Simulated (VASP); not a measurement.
A neutral C vacancy in SiC (zinc blende) against the size of the supercell and its k-mesh, ions relaxed at a fixed lattice constant with the vacancy's tetrahedral symmetry kept, so that a Jahn–Teller distortion, which could lower the energy, is left out. The chemical potential of C still has to be added. Calculation: PBE GGA, VASP's PBE PAW potentials (set 64) (plane waves; VASP).

Cells with an even electron count and no magnetic element ran without spin.

```json
[
 {"perfect cell and k-mesh": "8 atoms, 1×1×1", "host energy (eV/atom)": "-6.1987", "E(vacancy cell) − E(host cell) (eV)": "3.47"},
 {"perfect cell and k-mesh": "8 atoms, 4×4×4", "host energy (eV/atom)": "-7.5321", "E(vacancy cell) − E(host cell) (eV)": "12.78"},
 {"perfect cell and k-mesh": "16 atoms, 1×1×1", "host energy (eV/atom)": "-6.2904", "E(vacancy cell) − E(host cell) (eV)": "4.04"},
 {"perfect cell and k-mesh": "16 atoms, 4×4×4", "host energy (eV/atom)": "-7.5323", "E(vacancy cell) − E(host cell) (eV)": "12.69"},
 {"perfect cell and k-mesh": "54 atoms, 1×1×1", "host energy (eV/atom)": "-7.2811", "E(vacancy cell) − E(host cell) (eV)": "12.61"},
 {"perfect cell and k-mesh": "54 atoms, 3×3×3", "host energy (eV/atom)": "-7.5332", "E(vacancy cell) − E(host cell) (eV)": "13.54"},
 {"perfect cell and k-mesh": "64 atoms, 1×1×1", "host energy (eV/atom)": "-7.4682", "E(vacancy cell) − E(host cell) (eV)": "12.18"},
 {"perfect cell and k-mesh": "64 atoms, 2×2×2", "host energy (eV/atom)": "-7.5323", "E(vacancy cell) − E(host cell) (eV)": "13.61"},
 {"perfect cell and k-mesh": "128 atoms, 1×1×1", "host energy (eV/atom)": "-7.4703", "E(vacancy cell) − E(host cell) (eV)": "12.32"},
 {"perfect cell and k-mesh": "128 atoms, 2×2×2", "host energy (eV/atom)": "-7.5328", "E(vacancy cell) − E(host cell) (eV)": "13.58"},
 {"perfect cell and k-mesh": "216 atoms, 1×1×1", "host energy (eV/atom)": "-7.5272", "E(vacancy cell) − E(host cell) (eV)": "13.15"},
 {"perfect cell and k-mesh": "250 atoms, 1×1×1", "host energy (eV/atom)": "-7.5158", "E(vacancy cell) − E(host cell) (eV)": "13.85"}
]
```

The values span 10.38 eV; the largest cell with a k-mesh is the most reliable.

Runs of the series that failed, ran out of time, didn't relax or are held back are left out.
